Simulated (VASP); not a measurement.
These are LDA (Ceperley-Alder, Perdew-Zunger), VASP's LDA PAW potentials (set 64) (plane waves; VASP) values and carry that method's errors.

A VASP calculation is set up with these files.

File POSCAR:
```
TiO2
1
    4.3173331500     0.0000000000     0.0000000000
    0.0000000000     4.3173331500     0.0000000000
    0.0000000000     0.0000000000     2.8357269116
Ti O
2 4
Direct
  0.0000000000   0.0000000000   0.0000000000
  0.5000000000   0.5000000000   0.5000000000
  0.3013789889   0.3013789889   1.0000000000
  0.8013789889   0.1986210111   0.5000000000
  0.1986210111   0.8013789889   0.5000000000
  0.6986210111   0.6986210111   0.0000000000
```

**KPOINTS**
```
Automatic mesh
0
Gamma
5 5 8
0 0 0
```

**INCAR**
```
SYSTEM = TiO2
ISIF = 3   ! ions, shape and volume
ISMEAR = 0   ! Gaussian
LCHARG = .FALSE.
EDIFF = 1E-6   ! SCF stop (eV)
LREAL = .FALSE.   ! projection in real space or not
ALGO = Normal   ! blocked Davidson
LWAVE = .FALSE.
ENCUT = 620   ! plane-wave cut-off (eV)
NSW = 40   ! most ionic steps
LMAXMIX = 4
LASPH = .TRUE.
NELM = 100
SIGMA = 0.05
IBRION = 2
PSTRESS = 450   ! kbar
PREC = Accurate
EDIFFG = -0.02   ! ionic stop
```

POTCAR, in this order: Ti_sv O (LDA.64 set). Program: vasp_std.

### Question
What does the run give for the energy per atom (σ→0) and band gap (on the k-mesh)?

### Answer

| Quantity | Value |
|---|---|
| energy per atom (σ→0) | -9.635 eV/atom |
| band gap (on the k-mesh) | 2.01 eV |

OSZICAR:
```
...
DAV:   8    -0.578565243968E+02   -0.19833E-01   -0.16800E+00  2100   0.135E+01    0.254E+00
DAV:   9    -0.578046235776E+02    0.51901E-01   -0.67965E-01  2104   0.868E+00    0.116E+00
DAV:  10    -0.578077297846E+02   -0.31062E-02   -0.66836E-02  2044   0.218E+00    0.216E-01
DAV:  11    -0.578074768846E+02    0.25290E-03   -0.68645E-03  2328   0.672E-01    0.707E-02
DAV:  12    -0.578074773787E+02   -0.49408E-06   -0.51828E-04  2048   0.204E-01    0.428E-02
DAV:  13    -0.578074828039E+02   -0.54252E-05   -0.73367E-05  2072   0.639E-02    0.104E-02
DAV:  14    -0.578074822337E+02    0.57015E-06   -0.63861E-06  1808   0.228E-02
   1 F= -.42961892E+02 E0= -.42961892E+02  d E =-.429619E+02
```

The compound is TiO2 in the rutile structure. It was relaxed first under an external pressure of 45 GPa, where rutile is no longer the stable phase: real TiO2 takes denser structures. With PSTRESS set, F and E0 in the last line of OSZICAR include the pressure–volume term, while the energy per atom in the table doesn't.
